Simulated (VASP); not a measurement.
Calculation: PBE GGA, VASP's PBE PAW potentials (set 64) (plane waves; VASP).

VASP input:

INCAR:
```
ALGO = Normal
EDIFF = 1E-8
ENCUT = 400
GGA = PE
ISMEAR = 0
LASPH = .TRUE.
LCHARG = .FALSE.
LEPSILON = .TRUE.
LMAXMIX = 6
LREAL = .FALSE.
LWAVE = .FALSE.
NELM = 100
PREC = Accurate
SIGMA = 0.01
SYSTEM = HfS2
```

**POSCAR**
```
HfS2
1.0
  1.8242401190  -3.1596763528   0.0000000000
  1.8242401190   3.1596763528   0.0000000000
  0.0000000000   0.0000000000   6.5570442523
Hf S
1 2
direct
  0.0000000000   0.0000000000   0.0000000000
  0.3333330000   0.6666670000   0.2198046849
  0.6666670000   0.3333330000   0.7801953151
```

KPOINTS:
```
Automatic mesh
0
Gamma
7 7 4
0 0 0
```

POTCAR, in this order: Hf_pv S (PBE.64 set). Program: vasp_std.

What VASP printed:

**OUTCAR**
```


 HEAD OF MICROSCOPIC STATIC DIELECTRIC TENSOR (INDEPENDENT PARTICLE, excluding Hartree and local field effects)
 ------------------------------------------------------
          10.472515     0.000000     0.000000
           0.000000    10.472513     0.000000
          -0.000000     0.000000     6.245659
 ------------------------------------------------------

 MACROSCOPIC STATIC DIELECTRIC TENSOR (including local field effects in DFT)
 ------------------------------------------------------
           9.845753    -0.000000     0.000000
           0.000000     9.845752     0.000000
           0.000000    -0.000000     3.613008
 ------------------------------------------------------

 PIEZOELECTRIC TENSOR (including local field effects)  for field in x, y, z        (e  Angst)
          XX          YY          ZZ          XY          YZ          ZX
  --------------------------------------------------------------------------------
  x     0.00000     0.00000     0.00000     0.00000     0.00000     0.00000
  y     0.00000     0.00000     0.00000     0.00000     0.00000     0.00000
  z     0.00000     0.00000     0.00000     0.00000     0.00000     0.00000

 PIEZOELECTRIC TENSOR (including local field effects)  for field in x, y, z        (C/m^2)
          XX          YY          ZZ          XY          YZ          ZX
  --------------------------------------------------------------------------------
  x     0.00000     0.00000     0.00000     0.00000     0.00000     0.00000
  y     0.00000     0.00000     0.00000     0.00000     0.00000     0.00000
  z     0.00000     0.00000     0.00000     0.00000     0.00000     0.00000

 BORN EFFECTIVE CHARGES (including local field effects) (in |e|, cummulative output)
 ---------------------------------------------------------------------------------
 ion    1
    1     7.05102     0.00000     0.00000
    2     0.00000     7.05102     0.00000
    3     0.00000     0.00000     1.45785
 ion    2
    1    -3.52551     0.00000     0.00000
    2     0.00000    -3.52551     0.00000
    3     0.00000     0.00000    -0.72892
 ion    3
    1    -3.52551     0.00000     0.00000
    2     0.00000    -3.52551     0.00000
    3     0.00000     0.00000    -0.72892
```
(Selected blocks of OUTCAR.)

File OUTCAR:
```
 val. band max:        2.0742534461   @ k =   0.0000   0.0000   0.0000

 cond. band min:       3.3625155171   @ k =   0.4286   0.0000   0.5000


 Fermi energy:         2.1235036134

 k-point     1 :       0.0000    0.0000    0.0000
  band No.  band energies     occupation
      1     -28.6021      2.00000
      2     -28.4908      2.00000
      3     -28.4908      2.00000
      4     -10.7318      2.00000
      5      -9.2568      2.00000
      6      -2.1703      2.00000
      7      -0.5370      2.00000
      8      -0.5370      2.00000
      9       1.7309      2.00000
     10       2.0742      2.00000
     11       2.0743      2.00000
     12       4.1553      0.00000
     13       4.1553      0.00000
     14       4.7941      0.00000
     15       7.4195      0.00000

 k-point     2 :       0.1429    0.0000    0.0000
  band No.  band energies     occupation
      1     -28.5955      2.00000
      2     -28.5254      2.00000
      3     -28.4986      2.00000
      4     -10.5070      2.00000
      5      -9.2800      2.00000
      6      -1.9106      2.00000
      7      -0.8501      2.00000
      8      -0.4235      2.00000
      9       0.8642      2.00000
     10       1.6095      2.00000
     11       1.9095      2.00000
     12       4.1077      0.00000
     13       4.7532      0.00000
     14       5.1582      0.00000
     15       7.1775      0.00000

 k-point     3 :       0.2857    0.0000    0.0000
  band No.  band energies     occupation
      1     -28.6026      2.00000
      2     -28.5800      2.00000
      3     -28.5161      2.00000
      4      -9.9668      2.00000
      5      -9.3153      2.00000
      6      -1.6111      2.00000
      7      -1.0353      2.00000
      8      -0.5962      2.00000
      9      -0.2553      2.00000
     10       1.0887      2.00000
     11       1.5208      2.00000
     12       3.7184      0.00000
     13       5.5742      0.00000
     14       5.8216      0.00000
     15       7.6657      0.00000
...
```

The dielectric response may not be converged in the k-mesh; for small gaps it tends to come out too large. Tensors are in the Cartesian frame of the cell as typed. Without a dispersion term in the relaxation, distances and binding between the weakly bound layers, chains or molecules are unreliable, and so is what depends on them. Unless said otherwise, spin-orbit coupling is left out, though it shifts the bands of the heavy elements here.

The compound is HfS2 in the 1T layered structure. It was relaxed first, which changed the volume by +13 %.
